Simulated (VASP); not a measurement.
Level of theory: PBE GGA, VASP's PBE PAW potentials (set 64) (plane waves; VASP).

VASP input:

KPOINTS:
```
Automatic mesh
0
Gamma
1 1 1
0 0 0
```

File POSCAR:
```
Mo atom
1
   12.0000000000     0.0000000000     0.0000000000
    0.0000000000    12.5000000000     0.0000000000
    0.0000000000     0.0000000000    13.0000000000
Mo
1
Direct
  0.0000000000   0.0000000000   0.0000000000
```

INCAR:
```
SYSTEM = Mo atom
PREC = Normal
ENCUT = 520
EDIFF = 1E-6
NELM = 200
ALGO = All
LREAL = .FALSE.
LASPH = .TRUE.
ISMEAR = 0
SIGMA = 0.01
GGA = PE
LMAXMIX = 4
ISPIN = 2
MAGMOM = 6
LORBIT = 10
LWAVE = .FALSE.
LCHARG = .FALSE.
ISYM = 0
NUPDOWN = 6
```

POTCAR, in this order: Mo_sv (PBE.64 set). Program: vasp_gam. Read from the step before: WAVECAR.

What VASP printed:

### OSZICAR
```
       N       E                     dE             d eps       ncg     rms           ort
SDA:   1    -0.464882636246E+01   -0.46488E+01    0.00000E+00    14   0.139E-08   0.000E+00
 trl   2    -0.464882636220E+01    0.26057E-09   -0.74342E-10    14   0.139E-08   0.121E-08
SDA:   3    -0.464882636211E+01    0.35334E-09   -0.74342E-10    14   0.906E-09   0.112E-08
   1 F= -.46488264E+01 E0= -.46488264E+01  d E =-.855104E-35  mag=     6.0000
```

**OUTCAR**
```
------------------------ aborting loop because EDIFF is reached ----------------------------------------
  FORCE on cell =-STRESS in cart. coord.  units (eV):
  Direction    XX          YY          ZZ          XY          YZ          ZX
  --------------------------------------------------------------------------------------
  Total       -0.0095699     -0.0102932     -0.0089751      0.0000002     -0.0000001      0.0000001
  in kB       -0.0078629     -0.0084572     -0.0073742      0.0000002     -0.0000001      0.0000001
  external PRESSURE =      -0.0078981 kB  Pullay stress =       0.0000000 kB
  volume of cell :     1950.00
      direct lattice vectors                 reciprocal lattice vectors
    12.000000000  0.000000000  0.000000000     0.083333333  0.000000000  0.000000000
     0.000000000 12.500000000  0.000000000     0.000000000  0.080000000  0.000000000
     0.000000000  0.000000000 13.000000000     0.000000000  0.000000000  0.076923077
 POSITION                                       TOTAL-FORCE (eV/Angst)
 -----------------------------------------------------------------------------------
      0.00000      0.00000      0.00000         0.000001     -0.000001     -0.000000
 -----------------------------------------------------------------------------------
    total drift:                                0.000001     -0.000001     -0.000000
  FREE ENERGIE OF THE ION-ELECTRON SYSTEM (eV)
  ---------------------------------------------------
  free  energy   TOTEN  =        -4.6488263621 eV

  energy  without entropy=       -4.6488263621  energy(sigma->0) =       -4.64882636

 total charge

# of ion       s       p       d       tot
------------------------------------------
    1        2.268   5.940   4.022  12.230

 magnetization (x)

# of ion       s       p       d       tot
------------------------------------------
    1        0.274   0.015   4.022   4.311
```
(Selected blocks of OUTCAR.)

The atom is in its septet ground state, 4d⁵5s¹, with all six valence electrons spin-up.

The cell is a free atom in a box.
